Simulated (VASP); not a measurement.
VASP runs on KI (space group Fm-3m) share one base input (HSE06 screened hybrid, plane waves, VASP's PBE PAW potentials (set 64)) and change the settings named in each case.

KPOINTS:
```
Automatic mesh
0
gamma
7 7 7
0 0 0
```

### INCAR
```
SYSTEM  =  KI
PREC  =  Accurate; ENCUT  =  300; LREAL  =  .FALSE.
LASPH  =  .TRUE.; ISYM  =  3
EDIFF  =  1E-6; NELM  =  100; ALGO  =  Normal
LMAXMIX  =  4
ISMEAR  =  0; SIGMA  =  0.01
GGA  =  PE; LHFCALC  =  .TRUE.; AEXX  =  0.25
HFSCREEN  =  0.2; PRECFOCK  =  Fast
ISIF  =  2
LWAVE  =  .FALSE.; LCHARG  =  .FALSE.
```

### POSCAR
```
KI
1
    0.0000000000     3.5544790000     3.5544790000
    3.5544790000     0.0000000000     3.5544790000
    3.5544790000     3.5544790000     0.0000000000
K I
1 1
Direct
  0.0000000000   0.0000000000   0.0000000000
  0.5000000000   0.5000000000   0.5000000000
```

POTCAR, in this order: K_sv I (PBE.64 set). Program: vasp_std.

```tsv
change	E(σ→0) (eV/atom)	pressure (GPa)
base run	-3.2088	0.06
AEXX removed, HFSCREEN removed, ISYM removed, LHFCALC removed, PRECFOCK removed	-2.7805	…
HFRCUT = -1, HFSCREEN removed	-3.4490	0.04
KPOINTS 5×5×5 Γ-centred mesh	-3.2087	0.06
KPOINTS 6×6×6 Γ-centred mesh	-3.2088	0.06
ENCUT = 180	-3.2360	-1.85
ENCUT = 210	-3.2139	-0.04
```

Question: Complete the blanks.

Answer: 
- AEXX removed, HFSCREEN removed, ISYM removed, LHFCALC removed, PRECFOCK removed, pressure (GPa): 0.27

Energies of different potentials or functionals have different zeros.  Unless said otherwise, spin-orbit coupling is left out, though it shifts the bands of the heavy elements here.

Left out are runs that ran out of time, are held back, or changed the cell or the kind of run, fixed moments of cells without a moment, rows past the twelfth, gaps on odd meshes, pressures of charged cells and columns that move by less than the noise.

The structure comes from a computed database's KI entry; how it stands against other phases isn't given here. The cell was not relaxed at this level, its lattice was scaled by up to 2.5 %.
